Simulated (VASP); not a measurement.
CaMn2P2 (space group P-3m1): computed properties

All values below come from LDA (Ceperley-Alder, Perdew-Zunger), VASP's LDA PAW potentials (set 64) (plane waves; VASP).

```json
{
 "space_group": "P-3m1 (164)",
 "cell": "a = 3.682 Å, b = 3.682 Å, c = 6.566 Å, α = 90.00°, β = 90.00°, γ = 120.00°",
 "volume_per_atom": "15.41 Å³/atom",
 "band gap (over mesh and band path)": "none (metal, semimetal or under 0.01 eV)",
 "cell_moment": "1.97 μB",
 "band_gap_with_spin_orbit_coupling": "none (metallic)",
 "density": "4.57 g/cm³"
}
```

CaMn$_{2}$P$_{2}$ is taken in the trigonal space group P-3m1 (No. 164), Pearson symbol hP5. Conventional cell: a = b = 3.682 Å, c = 6.566 Å, α = β = 90.00°, γ = 120.00°. Ca on 1a is surrounded by 6 P at 2.857 Å (octahedral). Mn on 2d sees 4 P at 2.183–2.199 Å and 3 Mn at 2.671 Å. P on 2d has 4 Mn at 2.183–2.199 Å and 3 Ca at 2.857 Å. (Neighbours: up to the widest gap in distance over summed covalent radii, below 1.35, at either atom; cation-cation and far metal-metal contacts left out.)

The run has a spin-polarised start. Other spin orders were not tried in this run. It ended in a low-spin ferromagnetic state with about 1 μB per Mn. The real compound is an antiferromagnetic semiconductor with larger Mn moments and a larger cell, so the metallic result, the short Mn bonds and the small volume belong to this state, not to the ground state.

The structure comes from a computed database's CaMn2P2 entry (P-3m1); how it stands against other phases isn't given here. It was relaxed first, which changed the volume by -9 %. Symmetry was kept, so distortions that lower it aren't found.
